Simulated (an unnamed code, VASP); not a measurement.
**NaTaCl3 in two plane-wave programs**

Aim: how closely do two programs agree when they are given the same cell, functional and k mesh? The cell is generated by rule, not measured, and may not be a known phase. The cell is taken from a series of runs on this material, whose earlier steps may have relaxed, scaled, displaced or heated it; both programs get it as it stands.

Method: plane waves, with VASP 6.6.1 beside it; PBEsol, in the unnamed code.

The structure was built from a prototype and need not be the compound's stable phase.

**1. The structure**

The structure is cubic, space group Pm-3m (No. 221). The conventional cell has a = 5.366 Å, b = 5.366 Å, c = 5.366 Å, α = 90.00°, β = 90.00°, γ = 90.00°. Nearest to Na lie 12 Cl at 3.79 Å. Nearest to Ta lie 6 Cl at 2.68 Å. Cl has 2 Ta at 2.68 Å nearest. Farther neighbours and most contacts between anions are not listed.

Coordinates:

```cif
data_structure
_symmetry_space_group_name_H-M 'P 1'
_symmetry_Int_Tables_number 1
_cell_length_a 5.3658
_cell_length_b 5.3658
_cell_length_c 5.3658
_cell_angle_alpha 90.000
_cell_angle_beta 90.000
_cell_angle_gamma 90.000
_cell_volume 154.49
loop_
_atom_site_label
_atom_site_type_symbol
_atom_site_fract_x
_atom_site_fract_y
_atom_site_fract_z
_atom_site_occupancy
Na1 Na 0.00000 0.00000 0.00000 1
Ta2 Ta 0.50000 0.50000 0.50000 1
Cl3 Cl 0.50000 0.50000 0.00000 1
Cl4 Cl 0.50000 0.00000 0.50000 1
Cl5 Cl 0.00000 0.50000 0.50000 1
```

**2. The unnamed code: relaxation of cell and atoms, PBEsol**

The unnamed code runs on its default PAW (the set named soft_2) files.

The relaxed volume is the usual yardstick between codes: in a stiff, nearly cubic crystal its relative difference is about their pressure difference at one cell divided by the bulk modulus.

The input, input.yaml:

```yaml
crystal:
  lattice:
    - [5.3658, 0.0, 0.0]
    - [0.0, 5.3658, 0.0]
    - [0.0, 0.0, 5.3658]
  atoms:
    - { symbol: Na, position: [0.0, 0.0, 0.0] }
    - { symbol: Ta, position: [0.5, 0.5, 0.5] }
    - { symbol: Cl, position: [0.5, 0.5, 0.0] }
    - { symbol: Cl, position: [0.5, 0.0, 0.5] }
    - { symbol: Cl, position: [0.0, 0.5, 0.5] }
kpoints:
  mp_grid: { grid: [4, 4, 4] }
hamiltonian:
  xc: pbesol
scf:
  occupations: { method: fermi_dirac, width: 0.02 }
relax:
  f_tol: 0.01
  max_steps: 80
  cell: {}
```

On the command line:

```console
$ dft run input.yaml --threads 4 --pin off --max-ram 9216MiB --backend cpu --events-out ev --progress --plain --runs-dir out
```

Numbers of over 12 decimals in the logs are rounded to 6 here.

Log:

```text
Engine: dft, x86_64-unknown-linux-gnu
Pseudopotentials: kind: paw
Pseudopotential: Na, paw, valence charge 9, recommended cutoff 420 eV (normal), Na.paw
Pseudopotential: Ta, paw, valence charge 13, recommended cutoff 420 eV (normal), Ta.paw
Pseudopotential: Cl, paw, valence charge 7, recommended cutoff 420 eV (normal), Cl.paw
Functional definition: PBEsol
  exchange = pbesol_x
  correlation = pbesol_c
Crystal: 5 atoms, lattice volume = 154.491 Å³
Basis set: ecut = 420 eV, 2969 PW (Γ), exchange–correlation on 72×72×72 points (8 copies of the dense FFT grid, shifted against one another)
Bands: 27, of which v1, the nominal top of the filled ones, is band 22 counted from 1 (21 counted from 0)
Symmetry: 48 space group operations
Space group: Pm-3m (ITA 221), of the structure as read, at distance tolerance 5.4e-5 Å
k-points: 10 of 64
Non-local potential: Na, projectors of the file, l = 0: 3, l = 1: 2, l = 2: 1
Non-local potential: Ta, projectors of the file, l = 0: 3, l = 1: 2, l = 2: 2, l = 3: 1
Non-local potential: Cl, projectors of the file, l = 0: 2, l = 1: 2, l = 2: 2
PAW form: soft (Blöchl's): semilocal exchange-correlation on the pseudo side does not see the compensation charge
PAW frozen core: Na, regenerated for the run's functional, and the local potential with it (the file was generated under x = pbe(κ = 0.804, μ = 0.219515), c = pbe(β = 0.066725))
PAW frozen core: Ta, regenerated for the run's functional, and the local potential with it (the file was generated under x = pbe(κ = 0.804, μ = 0.219515), c = pbe(β = 0.066725))
PAW frozen core: Cl, regenerated for the run's functional, and the local potential with it (the file was generated under x = pbe(κ = 0.804, μ = 0.219515), c = pbe(β = 0.066725))
PAW one-centre angular grid: Na, 110 points (default); XC on 64 Gauss nodes
PAW one-centre angular grid: Ta, 590 points (default); XC on 64 Gauss nodes
PAW one-centre angular grid: Cl, 110 points (default); XC on 64 Gauss nodes
Initial density: superposition of atomic densities (neutral atoms: chi_scale 0, normalization atom), corrected by the library's trained network
Initial wavefunctions: pseudopotential atomic-orbital guess
Functional: x = pbesol(κ = 0.804, μ = 0.123457), c = pbesol(β = 0.046)
SCF iter   1: F=—  HF=-14467.169704 eV  |F-HF|=—  |Δ(HF+E_count)|=         —  Δρ=7.12e-3  dr2=1.60e-1  ethr=1.77e-3  ⟨swp⟩=6.4  Hψ=1234  notcnv=0
preconditioner: auto → LDOS  [metal: Δε(μ)=0.030 eV  Ē_g=8.559 eV  σ=0.020 eV  W_gap=0.35  n_scr=26 (ndim 8)  ℏωp=15.5 eV  f_vac=0.198  D(μ)=12.67/eV (n_scr^D=146)  β→1.0]
SCF iter   2: F=—  HF=-14467.145099 eV  |F-HF|=—  |Δ(HF+E_count)|=   2.46e-2  Δρ=4.40e-3  dr2=6.15e-2  ethr=3.73e-4  ⟨swp⟩=2.9  Hψ=532  notcnv=0  defer=4
SCF iter   3: F=—  HF=-14467.141037 eV  |F-HF|=—  |Δ(HF+E_count)|=   4.06e-3  Δρ=3.16e-3  dr2=3.43e-2  ethr=1.43e-4  ⟨swp⟩=2.8  Hψ=465  notcnv=0  defer=4
SCF iter   4: F=—  HF=-14467.134961 eV  |F-HF|=—  |Δ(HF+E_count)|=   6.08e-3  Δρ=1.50e-3  dr2=5.81e-3  ethr=7.99e-5  ⟨swp⟩=2.0  Hψ=482  notcnv=0  defer=4
SCF iter   5: F=—  HF=-14467.133685 eV  |F-HF|=—  |Δ(HF+E_count)|=   1.28e-3  Δρ=5.11e-4  dr2=4.86e-4  ethr=1.35e-5  ⟨swp⟩=2.0  Hψ=522  notcnv=0  defer=4
SCF iter   6: F=—  HF=-14467.133587 eV  |F-HF|=—  |Δ(HF+E_count)|=   9.78e-5  Δρ=1.34e-4  dr2=2.54e-5  ethr=1.13e-6  ⟨swp⟩=2.1  Hψ=460  notcnv=0  defer=4
SCF iter   7: F=—  HF=-14467.133581 eV  |F-HF|=—  |Δ(HF+E_count)|=   6.34e-6  Δρ=1.73e-5  dr2=2.34e-7  ethr=5.90e-8  ⟨swp⟩=2.0  Hψ=432  notcnv=0  defer=4
SCF iter   8: F=-14467.133581 eV  HF=-14467.133581 eV  |F-HF|=4.58e-9  |Δ(HF+E_count)|=   3.44e-7  Δρ=3.57e-6  dr2=2.42e-8  ethr=2.33e-10  ⟨swp⟩=4.7  Hψ=868  notcnv=0
SCF 1 converged in 8 iterations: F = -14467.133581 eV  dr2 = 2.42e-8
  greatest PAW one-centre occupation: 1.000 electrons in one spin orbital (limit 2), on the Ta atom at site 1 (counted from 0), in its partial waves of l = 0
relax step   1: F+E_penalty+E_count = -14467.13358113 eV  Δ(F+E_penalty+E_count) = +0.000e0 eV  max|allowed force component| = 4.570e-29 eV/Å  Δτ_max = 0.0000 Å  P = -8.279 GPa  Ω = 154.491 Å³  (8 SCF iters, dr2 threshold 1.00e-7 eV, accepted)
[...]
relax step   2: F+E_penalty+E_count = -14468.17680116 eV  Δ(F+E_penalty+E_count) = -1.043e0 eV  max|allowed force component| = 9.848e-30 eV/Å  Δτ_max = 0.0000 Å  P = -6.556 GPa  Ω = 132.980 Å³  energy of the carried Pulay correction = +8.865e-4 eV  (7 SCF iters, dr2 threshold 5.00e-7 eV, accepted)
[...]
relax step   3: F+E_penalty+E_count = -14468.64238743 eV  Δ(F+E_penalty+E_count) = -4.656e-1 eV  max|allowed force component| = 6.104e-30 eV/Å  Δτ_max = 0.0000 Å  P = +0.018 GPa  Ω = 113.565 Å³  energy of the carried Pulay correction = +1.809e-3 eV  (7 SCF iters, dr2 threshold 5.00e-7 eV, accepted)
[...]
relax step   4: F+E_penalty+E_count = -14468.64096298 eV  Δ(F+E_penalty+E_count) = +1.424e-3 eV  max|allowed force component| = 4.746e-30 eV/Å  Δτ_max = 0.0000 Å  P = +0.016 GPa  Ω = 113.565 Å³  stress off target by 1.57e-2 GPa  SCF on the basis re-selected at this cell (its energy is not comparable with the rows above)  (6 SCF iters)
basis re-selected at this cell: Δ(F+E_penalty+E_count) = +1.424e-3 eV, ΔP = -0.003 GPa vs the last step (what re-selecting the basis moved, of the pressure what is left beyond the Pulay correction that the steps carried, after the strain that the cell walked since its last selection, with what the two solves' SCF thresholds leave and, on support functions, any second-order correction that the steps lacked; it is no m [...]
SCF converged after 6 iterations
Free energy (F): -14468.640963 eV
Harris-Foulkes:  -14468.640963 eV  (|F-HF|=1.09e-11)
Internal energy: -14468.633940 eV  (E = F + TS)
E sigma→0 (E₀):  -14468.637452 eV
Entropy (-TS):   -0.007023 eV (-1.405 meV/atom)
Fermi energy:    8.359842 eV
--- Per-component energies (eV) ---
  E_band       = -488.139966
  E_kinetic    = 977.144910
  E_local      = -3133.923554  (includes V_loc(G=0)·N_el)
  E_nonlocal   = 220.276234
  E_hartree    = 1107.212567
  E_xc         = -573.674741
  E_vxc        = -618.252539  (∫ρ·V_xc dr)
  E_paw        = -10452.612031  (= ΣΔE_a)
  E_vpaw       = -147.810407  (= ΣTr[D̂ρ^β])
  E_aug_tail   = 0.000414  (compensation charges beyond the density's cutoff)
  E_ewald      = -2613.561376
  E_core_change = 0.503637  (= ΣΔE_core)
  E_smearing   = -0.007023  (= −TS)
  E_closure    = 0.000000  (closes the sum)
  Σ components = -14468.640963   (vs F -14468.640963, Δ=0.00e0)
--- Forces (eV/Å), atoms counted from 1 ---
  atom   1  Na    -0.00000000     0.00000000     0.00000000
  atom   2  Ta     0.00000000    -0.00000000     0.00000000
  atom   3  Cl     0.00000000     0.00000000    -0.00000000
  atom   4  Cl    -0.00000000     0.00000000    -0.00000000
  atom   5  Cl     0.00000000    -0.00000000     0.00000000
  max |Σ_I F_I| component: 7.82e-30 eV/Å
--- Stress (GPa, compression-positive) ---
        0.015679       0.000000       0.000000
        0.000000       0.015679      -0.000000
        0.000000      -0.000000       0.015679
  P = ⅓ Tr σ = 0.0157 GPa (0.157 kbar)
--- Relaxed structure (3 steps of the walk, 3 accepted, 1 SCFs on fresh bases) ---
  F+E_penalty+E_count = -14468.64096298 eV   max|allowed force component| = 4.746e-30 eV/Å   (the final SCF, on the basis selected at the relaxed cell)
  cell:  # Å, volume = 113.5651 Å³
    - [4.8426345, 0, 0]
    - [0, 4.8426345, 0]
    - [0, 0, 4.8426345]
  atoms:
    - { symbol: Na, position: [0, 0, 0] }
    - { symbol: Ta, position: [0.5, 0.5, 0.5] }
    - { symbol: Cl, position: [0.5, 0.5, 0] }
    - { symbol: Cl, position: [0.5, 0, 0.5] }
    - { symbol: Cl, position: [0, 0.5, 0.5] }
```

The job ended after 1.4 s (4 threads of AMD EPYC 9R45 (Zen 5), shared host; peak memory 0.49 GiB).

Reading the cycles: dr2 is the Hartree energy of the density residual (eV), the measure of convergence; HF is the Harris–Foulkes estimate of the energy, which meets the free energy F at convergence.

**3. VASP: relaxation of cell and atoms, PBEsol**

The same cell, functional, mesh and smearing now go to VASP, with its own data sets.

Lines of VASP's logs that name or quote its potential files are left out.

The input, INCAR:

```
PREC = Accurate
ENCUT = 600
EDIFF = 1E-6
ISMEAR = -1
SIGMA = 0.02
LREAL = F
LASPH = T
NELM = 60
ALGO = Normal
ISIF = 3
LWAVE = F
LCHARG = F
GGA = PS
IBRION = 2
NSW = 100
EDIFFG = -0.01
```

The input, POSCAR:

```
NaTaCl3
1.0
    5.3658000000      0.0000000000      0.0000000000
    0.0000000000      5.3658000000      0.0000000000
    0.0000000000      0.0000000000      5.3658000000
Na Ta Cl
1 1 3
Direct
    0.0000000000      0.0000000000      0.0000000000
    0.5000000000      0.5000000000      0.5000000000
    0.5000000000      0.5000000000      0.0000000000
    0.5000000000      0.0000000000      0.5000000000
    0.0000000000      0.5000000000      0.5000000000
```

The input, KPOINTS:

```
Automatic mesh
0
Gamma
  4 4 4
```

PAW data sets: Na_pv, Ta_pv and Cl (PBE family, release 64).

On the command line:

```console
$ mpirun -np 1 vasp_std > vasp.out
```

Log:

```text
[banner, memory and clock lines left out]
POSCAR found type information on POSCAR NaTaCl
 POSCAR found :  3 types and       5 ions
|                                                                             |
|                                                                             |
|     You enforced a specific xc type in the INCAR file but a different       |
|     [... a line on the potential file left out ...]
|     I HOPE YOU KNOW WHAT YOU ARE DOING!                                     |
|                                                                             |

 LDA part: xc-table for (Slater+PW92), standard interpolation
 POSCAR, INCAR and KPOINTS ok, starting setup
 FFT: planning ... GRIDC
 FFT: planning ... GRID_SOFT
 FFT: planning ... GRID
 WAVECAR not read
 entering main loop
N       E                     dE             d eps       ncg     rms          rms(c)
DAV:   1     0.362780345749E+03    0.36278E+03   -0.19534E+04   476   0.169E+03
DAV:   2     0.178962873593E+02   -0.34488E+03   -0.33975E+03   539   0.377E+02
DAV:   3    -0.218432037805E+02   -0.39739E+02   -0.39244E+02   558   0.123E+02
DAV:   4    -0.232633958484E+02   -0.14202E+01   -0.13878E+01   572   0.247E+01
DAV:   5    -0.233380142180E+02   -0.74618E-01   -0.74445E-01   629   0.468E+00    0.116E+01
DAV:   6    -0.223389799815E+02    0.99903E+00   -0.58249E+00   567   0.963E+00    0.409E+00
DAV:   7    -0.222963935388E+02    0.42586E-01   -0.15439E-01   544   0.223E+00    0.235E+00
DAV:   8    -0.222656121903E+02    0.30781E-01   -0.67221E-02   578   0.147E+00    0.330E-01
DAV:   9    -0.222655146258E+02    0.97564E-04   -0.34366E-03   561   0.362E-01    0.238E-01
DAV:  10    -0.222659104898E+02   -0.39586E-03   -0.27154E-03   523   0.370E-01    0.467E-02
DAV:  11    -0.222659391515E+02   -0.28662E-04   -0.14029E-04   618   0.672E-02    0.203E-02
DAV:  12    -0.222659451636E+02   -0.60120E-05   -0.20251E-05   562   0.340E-02    0.651E-03
DAV:  13    -0.222659463271E+02   -0.11636E-05   -0.28388E-06   483   0.109E-02    0.162E-03
DAV:  14    -0.222659463081E+02    0.18990E-07   -0.18099E-07   377   0.319E-03
   1 F= -.22265946E+02 E0= -.22259519E+02  d E =-.222659E+02
[...]
2 F= -.23653951E+02 E0= -.23650000E+02  d E =-.138800E+01
[...]
3 F= -.23740003E+02 E0= -.23736427E+02  d E =-.147406E+01
       N       E                     dE             d eps       ncg     rms          rms(c)
DAV:   1    -0.237560986404E+02   -0.16095E-01   -0.40407E-01   488   0.593E+00    0.938E-01
DAV:   2    -0.237437281420E+02    0.12370E-01   -0.24881E-02   488   0.116E+00    0.340E-01
DAV:   3    -0.237411539240E+02    0.25742E-02   -0.10298E-02   509   0.652E-01    0.144E-01
DAV:   4    -0.237411265755E+02    0.27348E-04   -0.22370E-04   545   0.111E-01    0.621E-02
DAV:   5    -0.237411163341E+02    0.10241E-04   -0.32479E-05   558   0.430E-02    0.948E-03
DAV:   6    -0.237411171624E+02   -0.82839E-06   -0.14159E-06   378   0.103E-02
   4 F= -.23741117E+02 E0= -.23737588E+02  d E =-.147517E+01
[... lines that VASP prints between these steps are left out, but for these:]
 ZBRENT: extrapolating
 reached required accuracy - stopping structural energy minimisation
```

[end of part 1 of 2]

[Lines on the potential files, build, host, timing and source positions are cut from VASP's logs without a mark.]

[Logs are printed without paths, hosts, clocks, repeated set-up lines and the standing remarks that a program may print on its own settings, such as how far it seeks lower states.]

[Hosts, paths, dates, database ids (printed as entryN), source tags and the programs' standing remarks are cut or masked in the printed files.]

[VASP runs that did not converge can be left out without a line of their own.]
